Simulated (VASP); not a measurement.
A 63-atom supercell of MgO (rock salt) holds Mg vacancy in charge state +1. It is relaxed twice, with the total moment held at 1 and at 3 μB. Calculation: PBE GGA, VASP's PBE PAW potentials (set 64) (plane waves; VASP 6.6.1). Settings: PREC = Normal, LREAL = Auto, ISYM = 0, NELECT = 253.0, EDIFF = 1E-5, 400 eV cut-off, 1×1×1 Γ-centred mesh, Gaussian smearing of 0.050 eV, potentials Mg O.

The cell is charged, with a uniform compensating background. The supercell is sampled at Γ alone, which is coarse: total energies, pressure and levels can be off, energies of defects by several tenths of an eV.

Which spin state lies lower, and by how much?

The state with 3 μB lies lower, by 0.08 eV (energies extrapolated to zero smearing). The size of this gap is rough: at 1 μB the holes sit in nearly degenerate, partly filled levels, so that state's energy depends on the smearing. PBE also tends to spread holes over several oxygen atoms instead of localizing them.

The cell is a supercell with a defect, built from MgO (rock salt).
